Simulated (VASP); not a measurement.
A run of VASP 6.6.1 is set up as follows.

File INCAR:

```
ALGO = Normal
EDIFF = 1E-7
EDIFFG = -0.005
ENCUT = 520
GGA = PE
IBRION = 2
ISIF = 3
ISMEAR = 0
KPAR = 4
LASPH = T
LCHARG = F
LREAL = F
LWAVE = F
NELM = 120
NSW = 60
POTIM = 0.3
PREC = Accurate
SIGMA = 0.1
```

File KPOINTS:

```
k-points
0
Gamma
  10 10 4
```

File POSCAR:

```
ScInTeSe                                
1.0
    4.0846008325     -0.0000000000      0.0000000000
   -2.0423004162      3.5373680826     -0.0000000000
   -0.0000000000      0.0000000000      8.0701912892
  Sc              In              Te              Se            
     1     1     1     1
Direct
     0.0000000000000000    0.0000000000000000    0.9917902756663536
     1.0000000000000000    0.0000000000000000    0.5052282805518427
     0.3333333300000021    0.6666666699999979    0.2161219886001629
     0.6666666699999979    0.3333333300000021    0.8220600551816369
```

Potentials or basis: VASP PAW PBE potentials, release 64 (Sc_sv, In_d, Te, Se).

Run with:

```bash
$ cat potpaw_PBE.64/Sc_sv/POTCAR potpaw_PBE.64/In_d/POTCAR potpaw_PBE.64/Te/POTCAR potpaw_PBE.64/Se/POTCAR > POTCAR
$ mpirun -np 4 vasp_std > vasp.out
```

Problem. What does it give for the relaxed volume?

Solution. 29.13 Å³/atom.

Problem. Estimate the space group after relaxing (to 0.05 Å).

Solution. P3m1 (No. 156).

Problem. Predict the relaxed cell.

Solution. a = 4.083 Å, b = 4.083 Å, c = 8.072 Å, α = 90.00°, β = 90.00°, γ = 120.00°.

Problem. Estimate the band gap on the k mesh.

Solution. None (metal or under the smearing width).

Final structure:
```
Sc In Te Se
1.0
     4.08257    0.00000    0.00000
    -2.04129    3.53561    0.00000
     0.00000    0.00000    8.07198
Sc In Te Se
1 1 1 1
Direct
  0.00000 0.00000 0.99178
  0.00000 0.00000 0.50517
  0.33333 0.66667 0.21620
  0.66667 0.33333 0.82205
```

The run has no spin-orbit coupling, so splittings on Te are missing.

The PBE cell relaxation behind this (4 atoms in its input) took 44 s of wall time on 4 MPI ranks of Intel Xeon 6975P-C (Granite Rapids). The host was shared, so the time is rough.
